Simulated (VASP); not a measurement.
Output of a VASP run:

### OSZICAR
```
       N       E                     dE             d eps       ncg     rms          rms(c)
DAV:   1     0.420720124307E+03    0.42072E+03   -0.22300E+04  2336   0.263E+03
DAV:   2     0.396350459078E+02   -0.38109E+03   -0.37538E+03  2472   0.603E+02
DAV:   3    -0.239094414955E+02   -0.63544E+02   -0.62037E+02  2824   0.201E+02
DAV:   4    -0.265797823137E+02   -0.26703E+01   -0.26685E+01  2520   0.468E+01
DAV:   5    -0.266622601724E+02   -0.82478E-01   -0.82428E-01  3192   0.816E+00    0.118E+01
DAV:   6    -0.227466254600E+02    0.39156E+01   -0.30558E+01  3896   0.566E+01    0.533E+00
DAV:   7    -0.226437034444E+02    0.10292E+00   -0.30963E+00  2664   0.107E+01    0.264E+00
DAV:   8    -0.226435107654E+02    0.19268E-03   -0.70286E-01  3208   0.549E+00    0.108E+00
DAV:   9    -0.226188879915E+02    0.24623E-01   -0.19077E-01  3640   0.342E+00    0.295E-01
DAV:  10    -0.226224331839E+02   -0.35452E-02   -0.28166E-02  3208   0.128E+00    0.301E-01
DAV:  11    -0.226204805629E+02    0.19526E-02   -0.11351E-02  3544   0.804E-01    0.271E-02
DAV:  12    -0.226205890075E+02   -0.10844E-03   -0.92990E-04  2488   0.183E-01    0.434E-02
DAV:  13    -0.226205901639E+02   -0.11564E-05   -0.52284E-05  3352   0.722E-02    0.171E-02
DAV:  14    -0.226205889499E+02    0.12140E-05   -0.65205E-06  2672   0.205E-02    0.448E-03
DAV:  15    -0.226205891014E+02   -0.15158E-06   -0.79804E-07  3064   0.848E-03    0.486E-03
DAV:  16    -0.226205889456E+02    0.15582E-06   -0.59671E-07  2592   0.706E-03    0.273E-03
DAV:  17    -0.226205888682E+02    0.77389E-07   -0.42490E-07  2176   0.475E-03
   1 F= -.22620589E+02 E0= -.22620589E+02  d E =-.208937E-11
```

OUTCAR:
```
------------------------ aborting loop because EDIFF is reached ----------------------------------------
  FORCE on cell =-STRESS in cart. coord.  units (eV):
  Direction    XX          YY          ZZ          XY          YZ          ZX
  --------------------------------------------------------------------------------------
  Total       -2.9836180     -2.3477304     -2.6873174      0.0000000      0.0000000      0.0000000
  in kB      -58.4712535    -46.0094883    -52.6645216      0.0000000      0.0000000      0.0000000
  external PRESSURE =     -52.3817545 kB  Pullay stress =       0.0000000 kB
  volume of cell :       81.75
      direct lattice vectors                 reciprocal lattice vectors
     4.022503445  0.000000000  0.000000000     0.248601403  0.000000000  0.000000000
     0.000000000  3.867791774  0.000000000     0.000000000  0.258545459  0.000000000
     0.000000000  0.000000000  5.254747930     0.000000000  0.000000000  0.190304086
 POSITION                                       TOTAL-FORCE (eV/Angst)
 -----------------------------------------------------------------------------------
      2.01125      0.00000      4.04523         0.000000      0.000000      1.015395
      0.00000      1.93390      1.20952         0.000000      0.000000     -1.015395
      2.01125      1.93390      0.00000         0.000000      0.000000      0.134525
      0.00000      0.00000      0.00000         0.000000      0.000000     -0.134525
 -----------------------------------------------------------------------------------
    total drift:                                0.000000     -0.000000      0.000000
  FREE ENERGIE OF THE ION-ELECTRON SYSTEM (eV)
  ---------------------------------------------------
  free  energy   TOTEN  =       -22.6205888682 eV

  energy  without entropy=      -22.6205888682  energy(sigma->0) =      -22.62058887
```
(Selected blocks of OUTCAR.)

File POSCAR:
```
SnO
1
    4.0225034451     0.0000000000     0.0000000000
    0.0000000000     3.8677917741     0.0000000000
    0.0000000000     0.0000000000     5.2547479298
Sn O
2 2
Direct
  0.5000000000   1.0000000000   0.7698231033
  1.0000000000   0.5000000000   0.2301768967
  0.5000000000   0.5000000000   1.0000000000
  0.0000000000   0.0000000000   0.0000000000
```

Task: Write an INCAR and KPOINTS that could have produced this output.

Result: Several could match; the one computed here: the input of the run itself, PBE GGA, plane waves, VASP's PBE PAW potentials (set 64).

INCAR:
```
# general
SYSTEM =SnO
PREC   =Accurate
ENCUT  =600
LREAL  =.FALSE.
LASPH  =.TRUE.

# electronic loop
EDIFF  =1E-7
NELM   =100
ALGO   =Normal
LMAXMIX=4

# smearing
ISMEAR =0
SIGMA  =0.05

# functional
GGA    =PE

# ions
ISIF   =2

# output
LWAVE  =.FALSE.
LCHARG =.FALSE.
```

### KPOINTS
```
kpoints
0
G
6 6 4
```

POTCAR, in this order: Sn_d O (PBE.64 set). Program: vasp_std.

Without a dispersion term in the relaxation, distances and binding between the weakly bound layers, chains or molecules are unreliable, and so is what depends on them.

The compound is SnO in the litharge structure. This cell was strained or had an atom moved on purpose.
